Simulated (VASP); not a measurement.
Here is a VASP 6.6.1 calculation.

INCAR

```
  ALGO = Normal
  DIPOL = 0.5 0.5 0.500
  EDIFF = 1E-6
  ENCUT = 520
  GGA = PE
  IDIPOL = 3
  ISIF = 2
  ISMEAR = 0
  IVDW = 12
  LASPH = True
  LCHARG = False
  LDIPOL = True
  LREAL = False
  LWAVE = False
  NBANDS = 15
  NELM = 100
  PREC = Accurate
  SIGMA = 0.1
```

File KPOINTS:

```
k-points
0
Gamma
  9 9 1
```

File POSCAR:

```
MgCl2
1.0
    3.1414109600      0.0000000000      0.0000000000
   -1.5707054800      2.7205416951      0.0000000000
    0.0000000000      0.0000000000     32.0000000000
Mg Cl
1 2
Direct
    0.0000000000      0.0000000000      0.5000000000
    0.3333333333      0.6666666667      0.5460816417
    0.3333333333      0.6666666667      0.4539183583
```

Potentials or basis: VASP PAW PBE potentials, release 64 (Mg, Cl).

Launch:

```bash
$ cat potpaw_PBE.64/Mg/POTCAR potpaw_PBE.64/Cl/POTCAR > POTCAR
$ mpirun -np 1 vasp_std > vasp.out
```

Q: Predict the largest force.

A: 1.709 eV/Å.

Q: Estimate the dispersion energy per atom.

A: -0.225 eV.

Q: Predict the band gap on the k mesh.

A: 4.99 eV, indirect (least direct gap 5.74 eV).

Forces on the atoms (eV/Å):
```
Mg   0.000  0.000  0.000
Cl   0.000  0.000  1.709
Cl   0.000  0.000 -1.709
```

Time and hardware: the PBE+D3(BJ) single point behind this (3 atoms in its input) took 70 s of wall time on one MPI rank of Intel Xeon Platinum 8488C (Sapphire Rapids). The host was shared with other jobs.
